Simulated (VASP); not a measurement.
# Hf2BPCO2 (an interface model) in VASP: single point with PBE+D3(BJ)

Aim: the single point of Hf2BPCO2 (an interface model) with PBE+D3(BJ).

Everything below comes from runs of VASP 6.6.1. Logs are shortened: lines on timing, memory, paths and dates and some standing lists are left out, and cuts for length are marked.

## (1) The cell of the first run

The cell holds layers of an interface, 7 atoms: a = 3.233 Å, b = 3.233 Å, c = 22.780 Å, α = 90.00°, β = 90.00°, γ = 120.00°.

## (2) Single point, PBE+D3(BJ)

Input file INCAR:

```
SYSTEM = Hf2BPCO2
  PREC = Accurate
  ENCUT = 520
  EDIFF = 1E-6
  ISMEAR = 0
  SIGMA = 0.04
  LREAL = .False.
  LASPH = .True.
  NELM = 120
  ALGO = Normal
  ISIF = 2
  LWAVE = .False.
  LCHARG = .False.
  LDIPOL = .True.
  IDIPOL = 3
  DIPOL = 0.5 0.5 0.501
  GGA = PE
  IVDW = 12
  NBANDS = 31
  GGA_COMPAT = .False.
  NELMDL = -8
```

Input file KPOINTS:

```
Automatic mesh
0
Gamma
  12 12 1
  0 0 0
```

Input file POSCAR:

```
Hf2BPCO2
1.0
    3.2329764138      0.0000000000      0.0000000000
   -1.6164882069      2.7998397042      0.0000000000
    0.0000000000      0.0000000000     22.7800000000
B P O Hf C
1 1 2 2 1
Direct
    0.3333333333      0.6666666667      0.3309273124
    0.6666666667      0.3333333333      0.3312306467
    0.0000000000      0.0000000000      0.4673004914
    0.3333333333      0.6666666667      0.6718443112
    0.3333333333      0.6666666667      0.5089174544
    0.0000000000      0.0000000000      0.6299956034
    0.6666666667      0.3333333333      0.5694417749
```

Potentials or basis: VASP PAW PBE potentials, release 64 (B, P, O, Hf_pv, C).

Started as:

```bash
cat potpaw_PBE.64/B/POTCAR potpaw_PBE.64/P/POTCAR potpaw_PBE.64/O/POTCAR potpaw_PBE.64/Hf_pv/POTCAR potpaw_PBE.64/C/POTCAR > POTCAR
mpirun -np 1 vasp_std > vasp.out
```

OUTCAR:

```text
SYSTEM = Hf2BPCO2
   PREC = Accurate
   ENCUT = 520
   EDIFF = 1E-6
   ISMEAR = 0
   LREAL = .False.
   LASPH = .True.
   NELM = 120
   ISIF = 2
   GGA = PE
   IVDW = 12
   NELMDL = -8
 IVDW          = 12

 ion  position               nearest neighbor table
   1  0.333  0.667  0.331-   2 1.87   2 1.87   2 1.87
   2  0.667  0.333  0.331-   1 1.87   1 1.87   1 1.87
   3  0.000  0.000  0.467-   5 2.09   5 2.09   5 2.09
   4  0.333  0.667  0.672-   6 2.10   6 2.10   6 2.10
   5  0.333  0.667  0.509-   3 2.09   3 2.09   3 2.09   7 2.32   7 2.32   7 2.32   6 3.33   6 3.33
                             6 3.33
   6  0.000  0.000  0.630-   4 2.10   4 2.10   4 2.10   7 2.32   7 2.32   7 2.32   5 3.33   5 3.33
                             5 3.33
   7  0.667  0.333  0.569-   5 2.32   5 2.32   5 2.32   6 2.32   6 2.32   6 2.32

  LATTYP: Found a hexagonal cell.
 ALAT       =     3.2329764138
 C/A-ratio  =     7.0461386303

  Lattice vectors:

 A1 = (   3.2329764138,   0.0000000000,   0.0000000000)
 A2 = (  -1.6164882069,   2.7998397042,   0.0000000000)
 A3 = (   0.0000000000,   0.0000000000,  22.7800000000)

Analysis of symmetry for initial positions (statically):
=====================================================================
 Subroutine PRICEL returns:
 Original cell was already a primitive cell.

 Routine SETGRP: Setting up the symmetry group for a
 hexagonal supercell.

 Subroutine GETGRP returns: Found  6 space group operations
 (whereof  6 operations were pure point group operations)
 out of a pool of 24 trial point group operations.

The static configuration has the point symmetry C_3v.

Analysis of symmetry for dynamics (positions and initial velocities):
=====================================================================
 Subroutine PRICEL returns:
 Original cell was already a primitive cell.

 Routine SETGRP: Setting up the symmetry group for a
 hexagonal supercell.

 Subroutine GETGRP returns: Found  6 space group operations
 (whereof  6 operations were pure point group operations)
 out of a pool of 24 trial point group operations.

The dynamic configuration has the point symmetry C_3v.

 Subroutine INISYM returns: Found  6 space group operations
 (whereof  6 operations are pure point group operations),
 and found     1 'primitive' translations

----------------------------------------------------------------------------------------

                                     Primitive cell

  volume of cell :     206.2004

  direct lattice vectors                    reciprocal lattice vectors
     3.232976414  0.000000000  0.000000000     0.309312495  0.178581652  0.000000000
    -1.616488207  2.799839704  0.000000000     0.000000000  0.357163304  0.000000000
     0.000000000  0.000000000 22.780000000     0.000000000  0.000000000  0.043898156

  length of vectors
     3.232976414  3.232976414 22.780000000     0.357163304  0.357163304  0.043898156

  position of ions in fractional coordinates (direct lattice)
     0.333333333  0.666666667  0.330927312
     0.666666667  0.333333333  0.331230647
     0.000000000  0.000000000  0.467300491
     0.333333333  0.666666667  0.671844311
     0.333333333  0.666666667  0.508917454
     0.000000000  0.000000000  0.629995603
     0.666666667  0.333333333  0.569441775

  ion indices of the primitive-cell ions
   primitive index   ion index
                 1           1
                 2           2
                 3           3
                 4           4
                 5           5
                 6           6
                 7           7

----------------------------------------------------------------------------------------

 KPOINTS: Automatic mesh

Automatic generation of k-mesh.
 Grid dimensions read from file:
 generate k-points for:   12   12    1

 Generating k-lattice:

  Cartesian coordinates                     Fractional coordinates (reciprocal lattice)
     0.025776041  0.014881804  0.000000000     0.083333333  0.000000000  0.000000000
     0.000000000  0.029763609  0.000000000     0.000000000  0.083333333  0.000000000
     0.000000000  0.000000000  0.043898156     0.000000000  0.000000000  1.000000000

  Length of vectors
     0.029763609  0.029763609  0.043898156

  Shift w.r.t. Gamma in fractional coordinates (k-lattice)
     0.000000000  0.000000000  0.000000000

 Subroutine IBZKPT returns following result:
 ===========================================

 Found     19 irreducible k-points:

 Following reciprocal coordinates:
            Coordinates               Weight
  0.000000  0.000000  0.000000      1.000000
  0.083333 -0.000000  0.000000      6.000000
  0.166667 -0.000000  0.000000      6.000000
  0.250000 -0.000000  0.000000      6.000000
  0.333333 -0.000000  0.000000      6.000000
  0.416667 -0.000000  0.000000      6.000000
[... 11 lines left out ...]
  0.333333  0.250000  0.000000     12.000000
  0.333333  0.333333  0.000000      2.000000
   k-points           NKPTS =     19   k-points in BZ     NKDIM =     19   number of bands    NBANDS=     31
   number of dos      NEDOS =    301   number of ions     NIONS =      7
   total plane-waves  NPLWV = 103680
   dimension x,y,z NGX =    24 NGY =   24 NGZ =  180
   dimension x,y,z NGXF=    48 NGYF=   48 NGZF=  360
   ions per type =               1   1   2   2   1
   NGX,Y,Z   is equivalent  to a cutoff of  12.34, 12.34, 13.14 a.u.
   NGXF,Y,Z  is equivalent  to a cutoff of  24.68, 24.68, 26.27 a.u.
 SYSTEM =  Hf2BPCO2
   PREC   = accura    normal or accurate (medium, high low for compatibility)
   ISTART =      0    job   : 0-new  1-cont  2-samecut
   ICHARG =      2    charge: 1-file 2-atom 10-const
   ISPIN  =      1    spin polarized calculation?
   LNONCOLLINEAR =      F non collinear calculations
   LSORBIT =      F    spin-orbit coupling
   LASPH  =      T    aspherical Exc in radial PAW
   ENCUT  =  520.0 eV  38.22 Ry    6.18 a.u.   6.01  6.01 42.36*2*pi/ulx,y,z
   NELM   =    120;   NELMIN=  2; NELMDL= -8     # of ELM steps
   EDIFF  = 0.1E-05   stopping-criterion for ELM
   LREAL  =      F    real-space projection
   EDIFFG = 0.1E-04   stopping-criterion for IOM
   NSW    =      0    number of steps for IOM
   IBRION =     -1    ionic relax: 0-MD 1-quasi-New 2-CG
   NFREE  =      0    steps in history (QN), initial steepest desc. (CG)
   ISIF   =      2    stress and relaxation
   ISYM   =      2    0-nonsym 1-usesym 2-fastsym
   POTIM  = 0.5000    time-step for ionic-motion
   TEBEG  =    0.0;   TEEND  =   0.0 temperature during run
   PSTRESS=    0.0 pullay stress
   NELECT =      44.0000    total number of electrons
   NUPDOWN=      -1.0000    fix difference up-down
   EMIN   =  10.00;   EMAX   =-10.00  energy-range for DOS
   EFERMI =   0.00;   METHOD = LEGACY
   ISMEAR =     0;   SIGMA  =   0.04  broadening in eV -4-tet -1-fermi 0-gaus
   EFERMI_NEDOS =   21; number of points for ismear=-14 and -15
   IALGO  =     38    algorithm
   IMIX   =      4    mixing-type and parameters
     AMIX     =   0.40;   BMIX     =  1.00
     AMIX_MAG =   1.60;   BMIX_MAG =  1.00
  volume/ion in A,a.u.               =      29.46       198.79
  Fermi-wavevector in a.u.,A,eV,Ry     =   0.978279  1.848679 13.021172  0.957029
  Thomas-Fermi vector in A             =   2.109042
   LORBIT       =      0    0 simple, 1 ext, 2 COOP (PROOUT), +10 PAW based schemes
   GGA     = PE    functional components
   LHFCALC =     F    Hartree Fock is set to
   AEXX    =    0.0000 exact exchange contribution
   IVDW    =    12    specifies the selected vdW correction
   LEPSILON=     F    determine dielectric tensor
   LRPA    =     F    only Hartree local field effects (RPA)
 non-spin polarized calculation
 Gauss-broadening in eV      SIGMA  =   0.04
  energy-cutoff  :      520.00
  volume of cell :      206.20
 maximum number of plane-waves:      5634
   NGX = 13   NGY = 13   NGZ = 85

 number of electron      44.0000010 magnetization

 dipolmoment           0.000000      0.000000      0.003879 electrons x Angstroem

 Free energy of the ion-electron system (eV)
  ---------------------------------------------------
  ext. energy  EPLUGINS =         0.00000000
  ---------------------------------------------------
  free energy    TOTEN  =       -62.77567191 eV

  energy without entropy =      -62.77567191  energy(sigma->0) =      -62.77567191

 E-fermi :  -0.4337     XC(G=0):  -5.3952

 val. band max:       -0.7022965973   @ k =   0.3333   0.3333   0.0000
 cond. band min:       0.0010874929   @ k =   0.5000  -0.0000   0.0000
 fundamental gap:      0.7033840902
 Fermi energy:        -0.4336625286

 k-point     1 :       0.0000    0.0000    0.0000
  band No.  band energies     occupation
      1     -31.6428      2.00000
      2     -31.3508      2.00000
      3     -31.1242      2.00000
      4     -31.1242      2.00000
      5     -31.0969      2.00000
      6     -31.0969      2.00000
[... 23 lines left out ...]
     30       3.9353      0.00000
     31       3.9353      0.00000

 k-point     2 :       0.0833   -0.0000    0.0000
  band No.  band energies     occupation
      1     -31.6284      2.00000
      2     -31.3569      2.00000
      3     -31.1659      2.00000
      4     -31.1482      2.00000
      5     -31.1362      2.00000
      6     -31.1048      2.00000
[... 23 lines left out ...]
     30       3.7623      0.00000
     31       4.1734      0.00000

 k-point     3 :       0.1667   -0.0000    0.0000
  band No.  band energies     occupation
      1     -31.5880      2.00000
      2     -31.4072      2.00000
      3     -31.2933      2.00000
      4     -31.2352      2.00000
      5     -31.1677      2.00000
      6     -31.1272      2.00000
[... 533 lines left out ...]
     30       5.6938      0.00000
     31       6.0338      0.00000

 k-point    19 :       0.3333    0.3333    0.0000
  band No.  band energies     occupation
      1     -31.7068      2.00000
      2     -31.6956      2.00000
      3     -31.5775      2.00000
      4     -31.4825      2.00000
      5     -31.3099      2.00000
      6     -31.3022      2.00000
[... 23 lines left out ...]
     30       5.8596      0.00000
     31       6.4953      0.00000

------------------------ aborting loop because EDIFF is reached ----------------------------------------

 vacuum level on the upper side and lower side of the slab       (xc-potential included)        -0.091        -0.192

 Edisp (eV)   -1.43339

 E8    (eV) :    -0.6370

  FORCE on cell =-STRESS in cart. coord.  units (eV):
  Direction    XX          YY          ZZ          XY          YZ          ZX
  --------------------------------------------------------------------------------------
  -------------------------------------------------------------------------------------
  Total      -0.14721    -0.14721    -0.67543     0.00000     0.00000    -0.00000
  in kB      -1.14383    -1.14383    -5.24809     0.00000     0.00000    -0.00000
  external pressure =       -2.51 kB  Pullay stress =        0.00 kB

 VOLUME and BASIS-vectors are now :
 -----------------------------------------------------------------------------
  energy-cutoff  :      520.00
  volume of cell :      206.20
      direct lattice vectors                 reciprocal lattice vectors
     3.232976414  0.000000000  0.000000000     0.309312495  0.178581652  0.000000000
    -1.616488207  2.799839704  0.000000000     0.000000000  0.357163304  0.000000000
     0.000000000  0.000000000 22.780000000     0.000000000  0.000000000  0.043898156

 POSITION                                       TOTAL-FORCE (eV/Angst)
 -----------------------------------------------------------------------------------
     -0.00000      1.86656      7.53852         0.000000     -0.000000     -0.000364
      1.61649      0.93328      7.54543         0.000000     -0.000000      0.000199
      0.00000      0.00000     10.64511         0.000000      0.000000      0.186342
     -0.00000      1.86656     15.30461        -0.000000      0.000000     -0.186868
     -0.00000      1.86656     11.59314        -0.000000     -0.000000     -0.099361
      0.00000      0.00000     14.35130        -0.000000     -0.000000      0.095809
      1.61649      0.93328     12.97188        -0.000000     -0.000000      0.004242
 -----------------------------------------------------------------------------------
    total drift:                                0.000000     -0.000000      0.000251

  FREE ENERGIE OF THE ION-ELECTRON SYSTEM (eV)
  ---------------------------------------------------
  free  energy   TOTEN  =       -64.2090578565 eV

  energy  without entropy=      -64.2090578565  energy(sigma->0) =      -64.20905786

 vacuum level on the upper side and lower side of the slab         4.481         4.377
```

Wall time 3.2 min (1 thread of Intel Xeon (Emerald Rapids), shared host); peak memory 0.41 GiB.

What came out:

```
Free energy                : -64.2091 eV
Largest force              : 0.187 eV/Å
Band gap on the k mesh     : 0.70 eV (least direct gap 0.86 eV)
Dispersion energy per atom : -0.205 eV
```

Forces in eV/Å, atoms in the order of the input:
```
B    0.000  0.000  0.000
P    0.000  0.000  0.000
O    0.000  0.000  0.186
O    0.000  0.000 -0.187
Hf   0.000  0.000 -0.099
Hf   0.000  0.000  0.096
C    0.000  0.000  0.004
```

Caveat: semilocal functionals underestimate gaps, and a narrow one can read as zero; spin-orbit coupling is left out, which moves the levels of the heavy elements.
